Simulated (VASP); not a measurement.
Write the native input for VASP 6.6.1 that does the following.

| Property | Result |
| --- | --- |
| Task | relaxation of cell and atoms |
| Functional | PBE |
| Potentials or basis | VASP PAW PBE potentials, release 64 (Er_3, Al, S), 4f in core |
| Cutoff | 500 eV |
| k mesh | 6 × 6 × 2 |
| Occupations | gaussian, width 0.1 eV |
| Spin | no spin polarisation |
| Dipole correction | no |
| Mended | yes |
| Further INCAR settings | ALGO = Normal; EDIFF = 1e-07; IBRION = 2; EDIFFG = -0.04; NSW = 90; ISIF = 3 |

The structure of ErAlS2 lies in POSCAR:

```
ErAlS2
1.0
    3.5106474400      0.0000000000      0.0000000000
   -1.7553237200      3.0403098700      0.0000000000
    0.0000000000      0.0000000000      8.5533140100
Er Al S
1 1 2
Direct
    0.0000000000      0.0000000000      0.5000000000
    0.0000000000      0.0000000000      0.0000000000
    0.0000000000      0.0000000000      0.2466065600
    0.0000000000      0.0000000000      0.7533934400
```

The cell was built from a structure type or drawn by symmetry, and may not be a known phase.

These files were run (other wordings do the same):

INCAR

```
  PREC = Accurate
  ENCUT = 500
  EDIFF = 1E-7
  ISMEAR = 0
  SIGMA = 0.1
  LREAL = F
  LASPH = T
  NELM = 200
  ALGO = Normal
  ISIF = 3
  LWAVE = F
  LCHARG = F
  GGA = PE
  IBRION = 2
  NSW = 90
  EDIFFG = -0.04
  GGA_COMPAT = F
  NELMIN = 4
  LMAXMIX = 6
```

KPOINTS

```
regular mesh
0
Gamma
  6 6 2
```

Potentials or basis: VASP PAW PBE potentials, release 64 (Er_3, Al, S), 4f in core.

Run with:

```console
$ cat potpaw_PBE.64/Er_3/POTCAR potpaw_PBE.64/Al/POTCAR potpaw_PBE.64/S/POTCAR > POTCAR
$ mpirun -np 1 vasp_std > vasp.out
```

Results of the run:

```yaml
Relaxed_volume: 31.23 Å³/atom
Relaxed_cell: a = 3.945 Å, b = 3.945 Å, c = 9.266 Å, α = 90.00°, β = 90.00°, γ = 120.00°
Space_group_after_relaxing_to_0.1_Å: P6/mmm (No. 191)
Energy_gained_by_relaxing: 507.7 meV/atom
Ionic_steps: 17
Pressure_after_relaxing: -0.1 GPa
Largest_force_after_relaxing: 0.036 eV/Å
Band_gap_on_the_k_mesh: zero (bands 12 and 13 overlap by 0.98 eV)
```

Caveat: the k points lie up to 0.34 Å⁻¹ apart in the final cell, too coarse for converged energies and pressures of a metal; the electronic state changed during the relaxation; the volume moved by over 15 % at a fixed basis, so the end points are rough; spin-orbit coupling is left out, which moves the levels of the heavy elements; the 4f electrons are frozen in the core, so they carry no moment and show no levels; the run has no spin polarisation.

It took 2.9 min on 1 thread of AMD EPYC 9R45 96-Core Processor (Zen 5), with other jobs on the host, peak memory 0.21 GiB.
